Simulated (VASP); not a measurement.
Level of theory: PBE GGA, VASP's PBE PAW potentials (set 64) (plane waves; VASP).

Input for VASP

### POSCAR
```
Sb2S3
11.800120
  1.0000000000   0.0000000000   0.0000000000
  0.0000000000   0.3258212628   0.0000000000
  0.0000000000   0.0000000000   0.9633071528
Sb S
8 12
Cart
  0.8686520000   0.2457422161   0.4414403193
  0.1383150000   0.0755162457   0.5110960962
  0.6538880000   0.0809766843   0.9179671750
  0.3524940000   0.2416766184   0.0310454629
  0.9584030000   0.0782169782   0.1593117369
  0.0338910000   0.2557739270   0.7929597691
  0.5419340000   0.2401511233   0.6467066240
  0.4776540000   0.0866489066   0.3139581773
  0.8730470000   0.2376651070   0.0645059369
  0.1163870000   0.0752448366   0.9085951598
  0.6166910000   0.0818766026   0.5325142675
  0.3742600000   0.2497338524   0.4423516079
  0.0392330000   0.2479643172   0.3725494083
  0.9556630000   0.0696462499   0.6021266955
  0.4491890000   0.0863439379   0.8413794399
  0.5450310000   0.2313168055   0.1233196918
  0.3095320000   0.0895930276   0.1861542907
  0.7011180000   0.2490616832   0.7880902515
  0.1938190000   0.2503535645   0.6592816355
  0.8008000000   0.0847096185   0.2977187453
```

File KPOINTS:
```
Automatic mesh
0
Gamma
2 5 2
0 0 0
```

### INCAR
```
# general
SYSTEM  = Sb2S3
PREC    = Accurate
ENCUT   = 300
LREAL   = Auto
LASPH   = T

# electronic loop
EDIFF   = 1E-6
NELM    = 100
ALGO    = Normal
LMAXMIX = 4

# smearing
ISMEAR  = 0
SIGMA   = 0.01

# functional
GGA     = PE

# ions
ISIF    = 2

# output
LWAVE   = F
LCHARG  = F
```

POTCAR, in this order: Sb S (PBE.64 set). Program: vasp_std.

**Question.** What does the run give for the energy per atom (σ→0), pressure?

**Answer.** 
| Property | Value |
|---|---|
| energy per atom (σ→0) | -4.297 eV/atom |
| pressure | 3.36 GPa |

### OSZICAR
```
...
DAV:  11    -0.859436880581E+02   -0.58743E-03   -0.16299E-03  2056   0.144E-01    0.109E-01
DAV:  12    -0.859437751682E+02   -0.87110E-04   -0.25534E-04  2024   0.579E-02    0.458E-02
DAV:  13    -0.859438476065E+02   -0.72438E-04   -0.86631E-05  1912   0.305E-02    0.175E-02
DAV:  14    -0.859438705035E+02   -0.22897E-04   -0.20607E-05  1960   0.155E-02    0.145E-02
DAV:  15    -0.859438769269E+02   -0.64234E-05   -0.56173E-06  1720   0.779E-03    0.585E-03
DAV:  16    -0.859438787984E+02   -0.18715E-05   -0.13787E-06  1256   0.412E-03    0.250E-03
DAV:  17    -0.859438793551E+02   -0.55676E-06   -0.61404E-07  1184   0.239E-03
   1 F= -.85943879E+02 E0= -.85943879E+02  d E =-.506543E-22
```

The structure is a computed database's orthorhombic Sb2S3 cell with its atoms displaced at random from their sites, which lowers the symmetry to P1, so the energy is not that of the equilibrium crystal. Neither cell nor atoms were relaxed at this level, and the pressure includes an uncorrected Pulay stress from the 300 eV cutoff.
